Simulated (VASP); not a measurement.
```
CELL_PARAMETERS angstrom
      0.00000     1.99920     1.99920
      1.99920     0.00000     1.99920
      1.99920     1.99920     0.00000
ATOMIC_POSITIONS crystal
  Pt 0.00000 0.00000 0.00000
```

The base run (VASP): PBE GGA, plane waves, VASP's PBE PAW potentials (set 64). Run with 400 eV cut-off, 14×14×14 Γ-centred mesh, first-order Methfessel-Paxton smearing of 0.10 eV, potentials Pt.

One setting is varied; ΔE counts from the most expensive setting. The base run took about 6 core-seconds. Times come from single runs on busy shared machines, so they are rough: good to a factor of about 2.

The pressure holds a cut-off error that is large at 225 eV and small from 400 eV up, but it doesn't fall steadily: the pressure at 275 eV lies closer to that at 550 eV than the one at 350 eV does.

| setting | cost over the base run | electronic steps | ΔE (meV/atom) | pressure (GPa) |
|---|---|---|---|---|
| ENCUT = 225 | about 1/3 | 11 | 13.8 | -11.39 |
| ENCUT = 275 | within a factor of 2 | 11 | -7.5 | -5.75 |
| ENCUT = 350 | within a factor of 2 | 11 | 0.7 | -6.31 |
| ENCUT = 375 | within a factor of 2 | 11 | 0.5 | -5.95 |
| ENCUT = 475 | within a factor of 2 | 11 | 0.1 | -5.65 |
| base run | reference | 11 | 0.3 | -5.68 |
| ENCUT = 550 | within a factor of 2 | 11 | 0.0 | -5.70 |

Left out are runs that failed, have no time on record or changed the cell.

The compound is Pt in the fcc structure. The cell was not relaxed at this level.
